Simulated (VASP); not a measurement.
Collinear spin orders of MnAs (NiAs type), each at the geometry relaxed in the ferromagnetic state (one order's cell is shown).

Consider the following.

```
CELL_PARAMETERS angstrom
      1.87391    -3.24571     0.00000
      1.87391     3.24571     0.00000
      0.00000     0.00000     5.67254
ATOMIC_POSITIONS crystal
  Mn 0.00000 0.00000 0.50000
  Mn 0.00000 0.00000 0.00000
  As 0.33333 0.66667 0.25000
  As 0.66667 0.33333 0.75000
```
Starting moments (μB, in the order of the record's atoms Mn Mn As As): 3.8 3.8 0.0 0.0.

Calculation: r2SCAN meta-GGA, VASP's PBE PAW potentials (set 64) (plane waves; VASP 6.6.1). Settings: 400 eV cut-off, 10×10×6 Γ-centred mesh, Gaussian smearing of 0.050 eV, potentials Mn_pv As.

The cells have different k-meshes, which leaves a few meV/atom of noise.

### Question
Which of these orders lies lowest, and by how much: moments of sites 2 reversed; ferromagnetic; moments alternating along a3 (doubled cell)?

### Answer
The order «ferromagnetic» lies lowest, by 33.6 meV/atom.
| order | energy over the lowest (meV/atom) | largest site moment (μB) |
|---|---|---|
| moments of sites 2 reversed | 79.4 | 3.62 |
| ferromagnetic | 0.0 | 3.75 |
| moments alternating along a3 (doubled cell) | 33.6 | 3.67 |

The compound is MnAs in the NiAs type structure. It was relaxed first.
